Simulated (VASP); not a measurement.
Method: PBE GGA, VASP's PBE PAW potentials (set 64) (plane waves; VASP).

VASP ran on this input.

### INCAR
```
# general
SYSTEM  = HgS
PREC    = Accurate
ENCUT   = 400   # plane-wave cut-off (eV)
LREAL   = .False.   # projection in real space or not
LASPH   = .True.

# electronic loop
EDIFF   = 1E-6   # SCF stop (eV)
NELM    = 100   # most electronic steps
ALGO    = All
LMAXMIX = 6   # l cut-off of mixed one-centre charges

# smearing
ISMEAR  = 0   # Gaussian
SIGMA   = 0.05

# functional
GGA     = PE   # PBE

# ions
ISIF    = 2

# output
LWAVE   = .False.
LCHARG  = .False.
```

### KPOINTS
```
K-points
0
Gamma
 7 7 7
```

**POSCAR**
```
HgS
1
    0.0000000000     2.9250000000     2.9250000000
    2.9250000000     0.0000000000     2.9250000000
    2.9250000000     2.9250000000     0.0000000000
Hg S
1 1
Direct
  0.0000000000   0.0000000000   0.0000000000
  0.2500000000   0.2500000000   0.2500000000
```

POTCAR, in this order: Hg S (PBE.64 set). Program: vasp_std.

Q: What will the output report for the number of irreducible k-points (NKPTS), number of bands (NBANDS), largest plane-wave count, number of space-group operations, FFT grid (NGX, NGY, NGZ)?

A: 
```json
{
  "number of irreducible k-points (NKPTS)": "20",
  "number of bands (NBANDS)": "13",
  "largest_plane_wave_count": "941",
  "number_of_space_group_operations": "24",
  "FFT grid (NGX, NGY, NGZ)": "28 × 28 × 28"
}
```

The compound is HgS in the zinc blende structure, metacinnabar; cinnabar is the stable form. The cell was not relaxed at this level. The run is one of a series of settings (ALGO = All against the base run), some of them coarse on purpose.
